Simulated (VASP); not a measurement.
All values below come from PBE GGA, VASP's PBE PAW potentials (set 64) (plane waves; VASP 6.6.1).

A VASP calculation is set up with these files.

File KPOINTS:
```
Automatic mesh
0
Gamma
1 1 1
0 0 0
```

INCAR:
```
# general
SYSTEM     = Al36N35
PREC       = Normal
ENCUT      = 400   # plane-wave cut-off (eV)
LREAL      = Auto   # projection in real space or not
LASPH      = .TRUE.   # aspherical one-centre terms
ISYM       = 0
NELECT     = 281.0

# electronic loop
EDIFF      = 1E-6   # SCF stop (eV)
NELM       = 100   # most electronic steps
NELMIN     = 4
ALGO       = Fast   # Davidson, then RMM-DIIS

# smearing
ISMEAR     = 0
SIGMA      = 0.05   # width (eV)

# functional
GGA        = PE   # PBE

# spin
ISPIN      = 2
NUPDOWN    = 1

# output
LWAVE      = .TRUE.
LCHARG     = .FALSE.
LORBIT     = 11

# other
LHYPERFINE = .TRUE.
```

File POSCAR:
```
Al36N35
1.0
  9.3857700000   0.0000000000   0.0000000000
 -4.6928850000   8.1283140000   0.0000000000
  0.0000000000   0.0000000000  10.0339200000
Al N
36 35
direct
  0.2209635830   0.1111710570   0.2484700277
  0.1095958036   0.2216289706   0.5009876662
  0.2190062889   0.1101855650   0.7513504992
  0.1102311718   0.2219318180   0.0003388996
  0.2208558228   0.4436552727   0.2484837776
  0.1114958853   0.5566091460   0.5001106919
  0.2189634978   0.4426475545   0.7514368435
  0.1113279775   0.5562925669   0.0006244468
  0.2222908522   0.7780845140   0.2492258576
  0.1115750914   0.8886841797   0.5001033460
  0.2222454624   0.7780052530   0.7506371854
  0.1113996300   0.8887941365   0.0006282808
  0.5566331149   0.1110327395   0.2484858711
  0.4334765174   0.2003490349   0.5076890927
  0.5576050670   0.1101810281   0.7514098628
  0.4416730443   0.2167995105   0.9961197153
  0.5555600755   0.4446627318   0.2062541465
  0.4332486270   0.5669185009   0.5077327057
  0.5555862627   0.4447089737   0.7534201746
  0.4416100679   0.5587067581   0.9961085112
  0.5565488461   0.7793274454   0.2484762493
  0.4436220594   0.8887344768   0.5000451612
  0.5575896639   0.7812654833   0.7514096764
  0.4439493471   0.8888999292   0.0005445164
  0.8888829556   0.1113187915   0.2496713931
  0.7786362867   0.2217135868   0.5010681820
  0.8888571847   0.1113005752   0.7507158660
  0.7783192027   0.2220134357   0.0003951855
  0.8893160422   0.4437378822   0.2484667427
  0.8001554738   0.5670096897   0.5078404360
  0.8901473745   0.4426345211   0.7514242174
  0.7834813747   0.5586789958   0.9961085793
  0.8892987967   0.7794149284   0.2484394164
  0.7785711161   0.8905778523   0.5010234689
  0.8901334751   0.7812877509   0.7513646754
  0.7782862923   0.8899809208   0.0003914430
  0.2224690643   0.1124194970   0.4404678801
  0.1112802538   0.2225738276   0.1915185674
  0.2211731586   0.1105791407   0.9410618269
  0.1109198722   0.2224173003   0.6911244066
  0.2223373454   0.4437635775   0.4404854925
  0.1111394085   0.5557891285   0.1919030025
  0.2210901213   0.4442532810   0.9411391561
  0.1111425306   0.5557747778   0.6903098944
  0.2221770140   0.7779407941   0.4411516270
  0.1111803139   0.8892474663   0.1919366571
  0.2222360494   0.7779472523   0.9415209199
  0.1111856623   0.8891894723   0.6902924063
  0.5565667240   0.1124933779   0.4404805313
  0.4433558621   0.2202021069   0.1899526737
  0.5560365051   0.1107043633   0.9411062725
  0.4449976038   0.2234823451   0.6931294209
  0.4432332119   0.5569415682   0.1898992960
  0.5555465078   0.4447935711   0.9478129596
  0.4448476747   0.5553279149   0.6930787792
  0.5565144393   0.7778667511   0.4405262146
  0.4445430160   0.8891658409   0.1918728984
  0.5560015803   0.7791682789   0.9410883335
  0.4444635948   0.8891530966   0.6902807361
  0.8888986792   0.1113049562   0.4410868567
  0.7777651798   0.2226273247   0.1915531406
  0.8889144663   0.1112986024   0.9414380268
  0.7778674717   0.2223632743   0.6911329600
  0.8877851066   0.4437706640   0.4404893446
  0.7800270272   0.5569345266   0.1898978048
  0.8895581161   0.4442566572   0.9411351971
  0.7768187503   0.5553311837   0.6931358446
  0.8878400811   0.7778701080   0.4404810934
  0.7776678320   0.8888928655   0.1915238733
  0.8896781997   0.7791395177   0.9410774966
  0.7778342406   0.8892540130   0.6910605978
```

POTCAR, in this order: Al N (PBE.64 set). Program: vasp_gam. Read from the step before: WAVECAR. The INCAR's line for the spin-polarised start is left out here.

### Question
What will the output report for the largest plane-wave count and the FFT grid (NGX, NGY, NGZ)?

### Answer

```yaml
largest_plane_wave_count: 7001
FFT grid (NGX, NGY, NGZ): 48 × 48 × 50
```

The cell is a supercell of wurtzite AlN with one nitrogen atom removed (a nitrogen vacancy), charge +2.
